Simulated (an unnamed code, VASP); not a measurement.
# Cross-check of TiTe2 between VASP and the unnamed code

Wanted: the spread between two codes on one cell, functional and k mesh. The cell is taken from a series of runs on this material, whose earlier steps may have relaxed, scaled, displaced or heated it; both programs get it as it stands.

Method: plane waves, with VASP 6.6.1 beside it; PBE, in the unnamed code.

### Step 1. Starting point

The cell holds 3 atoms: 1 Ti and 2 Te. Its edges and angles: a = 3.748 Å, b = 3.776 Å, c = 31.000 Å, α = 90.0°, β = 90.0°, γ = 119.8°. Vacuum lies along c.

### Step 2. The unnamed code: zone-centre phonons, PBE, pair 1

The unnamed code runs on its PAW soft_1 files.

Second derivatives magnify differences that forces hide, and they need a tight electronic threshold.

File input.yaml:

```yaml
crystal:
  lattice:
    - [3.7478685862, 0.0, 0.0]
    - [-1.8739342931, 3.2782068997, 0.0]
    - [0.0, 0.0, 31.0]
  atoms:
    - { symbol: Ti, position: [0.3339911295, 0.6679822591, 0.3225806452] }
    - { symbol: Te, position: [0.6663377686, 0.3326755371, 0.3800283296] }
    - { symbol: Te, position: [0.6663377686, 0.3326755371, 0.2651329607] }
  periodic: [true, true, false]
kpoints:
  mp_grid: { grid: [12, 12, 1] }
hamiltonian:
  xc: pbe
  pseudopotentials: { kind: paw, paw: { folder: soft_1 } }
scf:
  occupations: { method: gaussian, width: 0.01 }
output:
  eigenvalues: true
phonons:
  method: dfpt
```

Run with:

```sh
$ dft run input.yaml --threads 4 --pin off --max-ram 16384MiB --backend cpu --events-out ev --progress --plain --runs-dir out
```

Numbers of over 12 decimals in the logs are rounded to 6 here.

Output:

```text
Warning: crystal.symmetry: narrowed to the stabiliser of the run's FFT grids — unitary ops 4 → 2. A phonons.method: dfpt run fills in the rows of the dynamical matrix that it does not solve by its symmetry operations, which is exact only for operations that map its FFT grids onto themselves: filled in by any other, the frequencies could depend on the order in which like atoms are typed, or, by more than the grids' own error, on where the crystal sits among the grids' points. Excluded: 2 operations. The run can therefore solve more perturbations, solve them on more k-points, or both, and cost more. [rest of the remark cut]
Engine: dft, aarch64-unknown-linux-gnu
Pseudopotentials: kind: paw
Pseudopotential: Ti, paw, valence charge 12, recommended cutoff 420 eV (normal), soft_1/Ti.paw
Pseudopotential: Te, paw, valence charge 16, recommended cutoff 420 eV (normal), soft_1/Te.paw
Functional definition: PBE
  parameter kappa = 0.804
  parameter beta = 0.066725
  exchange = pbe_x(kappa = kappa, mu = beta*pi^2/3)
  correlation = pbe_c(beta = beta)
Crystal: 3 atoms, lattice volume = 380.875 Å³
Basis set: ecut = 420 eV, 7487 PW (Γ), exchange–correlation on 54×54×432 points (8 copies of the dense FFT grid, shifted against one another)
Bands: 27, of which v1, the nominal top of the filled ones, is band 22 counted from 1 (21 counted from 0)
Symmetry: 4 space group operations
k-points: 43 of 144 (irreducible under 2 space group operations, time reversal used)
Non-local potential: Ti, projectors of the file, l = 0: 3, l = 1: 2, l = 2: 3, l = 3: 1
Non-local potential: Te, projectors of the file, l = 0: 2, l = 1: 2, l = 2: 2, l = 3: 1
PAW form: soft (Blöchl's): semilocal exchange-correlation on the pseudo side does not see the compensation charge
PAW one-centre angular grid: Ti, 590 points (default); XC on 64 Gauss nodes
PAW one-centre angular grid: Te, 590 points (default); XC on 64 Gauss nodes
Initial density: superposition of atomic densities (neutral atoms: chi_scale 0, normalization atom)
Initial wavefunctions: pseudopotential atomic-orbital guess
Functional: x = pbe(κ = 0.804, μ = 0.219515), c = pbe(β = 0.066725)
iter 1 solved again at ethr=2.77e-3 eV; its pass at ethr=3.10e-3 eV (dr2=1.22e0 eV) is discarded
SCF iter   1: F=—  HF=-16461.785855 eV  |F-HF|=—  |Δ(HF+E_count)|=         —  Δρ=1.47e-2  dr2=1.22e0  ethr=2.77e-3  ⟨swp⟩=1.4  Hψ=10138  notcnv=0
preconditioner: auto → Resta (q_TF=auto, 1.904 Å⁻¹)  ε∞=2.5  [insulator: Δε(μ)=0.158 eV  Ē_g=6.121 eV  σ=0.010 eV  W_gap=1.00  n_scr=18 (ndim 8)  ℏωp=7.6 eV  f_vac=0.745  D(μ)=0.00/eV (n_scr^D=0)  ε∞_Penn≈2.5  vacuum switching on, ρ_ref=2.7e-3 e/Å³]
SCF iter   2: F=—  HF=-16461.556032 eV  |F-HF|=—  |Δ(HF+E_count)|=   2.30e-1  Δρ=7.57e-3  dr2=1.92e-1  ethr=2.77e-3  ⟨swp⟩=3.1  Hψ=2093  notcnv=0
SCF iter   3: F=—  HF=-16461.611808 eV  |F-HF|=—  |Δ(HF+E_count)|=   5.58e-2  Δρ=9.71e-3  dr2=8.13e-1  ethr=4.36e-4  ⟨swp⟩=3.8  Hψ=2541  notcnv=0  defer=17  recentre
SCF iter   4: F=—  HF=-16461.551539 eV  |F-HF|=—  |Δ(HF+E_count)|=   6.03e-2  Δρ=3.70e-3  dr2=1.15e-1  ethr=4.36e-4  ⟨swp⟩=3.9  Hψ=2177  notcnv=0  defer=41
SCF iter   5: F=—  HF=-16461.543584 eV  |F-HF|=—  |Δ(HF+E_count)|=   7.95e-3  Δρ=4.02e-4  dr2=5.60e-4  ethr=2.61e-4  ⟨swp⟩=2.6  Hψ=1627  notcnv=0  defer=43
SCF iter   6: F=—  HF=-16461.543680 eV  |F-HF|=—  |Δ(HF+E_count)|=   9.55e-5  Δρ=2.04e-4  dr2=1.71e-4  ethr=1.27e-6  ⟨swp⟩=3.8  Hψ=2905  notcnv=0  defer=43
SCF iter   7: F=—  HF=-16461.543674 eV  |F-HF|=—  |Δ(HF+E_count)|=   5.49e-6  Δρ=3.89e-5  dr2=6.35e-6  ethr=3.89e-7  ⟨swp⟩=3.5  Hψ=2436  notcnv=0  defer=43
SCF iter   8: F=—  HF=-16461.543675 eV  |F-HF|=—  |Δ(HF+E_count)|=   2.99e-7  Δρ=1.03e-5  dr2=1.47e-6  ethr=1.44e-8  ⟨swp⟩=3.3  Hψ=1948  notcnv=0  defer=43
SCF iter   9: F=—  HF=-16461.543735 eV  |F-HF|=—  |Δ(HF+E_count)|=   6.05e-5  Δρ=3.41e-6  dr2=1.18e-7  ethr=3.35e-9  ⟨swp⟩=2.7  Hψ=1830  notcnv=0  defer=43
SCF iter  10: F=—  HF=-16461.543735 eV  |F-HF|=—  |Δ(HF+E_count)|=   9.42e-9  Δρ=4.08e-7  dr2=1.58e-9  ethr=2.67e-10  ⟨swp⟩=3.0  Hψ=1697  notcnv=0  defer=43
SCF iter  11: F=—  HF=-16461.543735 eV  |F-HF|=—  |Δ(HF+E_count)|=  9.60e-10  Δρ=1.72e-7  dr2=8.81e-11  ethr=3.58e-12  ⟨swp⟩=3.5  Hψ=2480  notcnv=0  defer=43
SCF iter  12: F=—  HF=-16461.543735 eV  |F-HF|=—  |Δ(HF+E_count)|=    0.00e0  Δρ=8.13e-8  dr2=3.57e-11  ethr=1.00e-12  ⟨swp⟩=19.8  Hψ=9012  notcnv=0
SCF iter  13: F=-16461.543735 eV  HF=-16461.543735 eV  |F-HF|=5.09e-11  |Δ(HF+E_count)|=  1.46e-11  Δρ=1.78e-8  dr2=9.57e-13  ethr=1.00e-12  ⟨swp⟩=6.7  Hψ=5878  notcnv=0
SCF 1 converged in 13 iterations: F = -16461.543735 eV  dr2 = 9.57e-13
  greatest PAW one-centre occupation: 0.999 electrons in one spin orbital (limit 2), on the Ti atom at site 0 (counted from 0), in its partial waves of l = 0
DFPT response loops at Γ: preconditioner auto → none (the input reference at scf.mixing.eps_inf says where Resta's filter doesn't serve); β = 0.50; Broyden in place of MSR1
SCF converged after 13 iterations
Free energy (F): -16461.543735 eV
Harris-Foulkes:  -16461.543735 eV  (|F-HF|=5.09e-11)
Internal energy: -16461.543735 eV  (E = F + TS)
E sigma→0 (E₀):  -16461.543735 eV
Fermi energy:    -5.240176 eV
--- Per-component energies (eV) ---
  E_band       = -1331.758788
  E_kinetic    = 623.302381
  E_local      = -88401.815228  (includes V_loc(G=0)·N_el)
  E_nonlocal   = 193.496722
  E_hartree    = 43784.346052
  E_xc         = -359.981613
  E_vxc        = -347.827050  (∫ρ·V_xc dr)
  E_paw        = -10385.798665  (= ΣΔE_a)
  E_vpaw       = -967.607893  (= ΣTr[D̂ρ^β])
  E_aug_tail   = 0.000107  (compensation charges beyond the density's cutoff)
  E_ewald      = 38084.906509
  E_smearing   = -0.000000  (= −TS)
  E_closure    = -0.000000  (closes the sum)
  Σ components = -16461.543735   (vs F -16461.543735, Δ=0.00e0)
--- Band table (eV; the first three rows and the last of 43) ---
  k-point 0: bands = [... 18 lower, -6.1214, -6.0624, -5.3847, -5.3314, -4.4297, -2.5852, -2.5532, -2.4665, ... 1 higher]
  k-point 1: bands = [... 18 lower, -6.2801, -6.0318, -5.4759, -5.4384, -4.4666, -2.8484, -2.7891, -2.5389, ... 1 higher]
  k-point 2: bands = [... 18 lower, -6.5278, -5.9486, -5.7478, -5.7000, -4.6148, -3.2164, -3.1358, -2.8672, ... 1 higher]
  k-point 42: bands = [... 18 lower, -7.8598, -7.3630, -7.2182, -5.8915, -4.7510, -3.5665, -3.4227, -2.9898, ... 1 higher]
--- Phonons (Γ-DFPT): 9 representative perturbations + reference, on 43 of 144 k-points (Σ response iterations 37) ---
  ASR residual: 4.526e-5 → 0.000e0 eV/Å²; symmetrization residual: 3.303e-5 eV/Å²
  The last average, over the group as it would stand without the narrowing to the FFT grids, took up to 3.526e-6 eV/Å² of the zone centre's force constants
  ASR residual per site (eV/Å²): 4.53e-5 4.41e-5 4.16e-5
  Γ frequencies (cm⁻¹): 0.00 0.00 0.00 55.09 56.79 146.90 186.56 191.91 252.43
  non-analytic LO–TO correction: not included (Born effective charges unavailable; polar crystals: no LO–TO splitting at Γ)
```

The job ended after 2.2 min (4 threads of Arm Neoverse V1, shared host; peak memory 1.8 GiB).

The column dr2 measures how far the density is from self-consistency, as an energy; F and HF (Harris–Foulkes) agree once it is small.

(Part 1 of 3 ends here.)

[Lines on the potential files, build, host, timing and source positions are cut from VASP's logs without a mark.]

[Logs are printed without paths, hosts, clocks, repeated set-up lines and the standing remarks that a program may print on its own settings, such as how far it seeks lower states.]

[Hosts, paths, dates, database ids (printed as entryN), source tags and the programs' standing remarks are cut or masked in the printed files.]

[VASP runs that did not converge can be left out without a line of their own.]
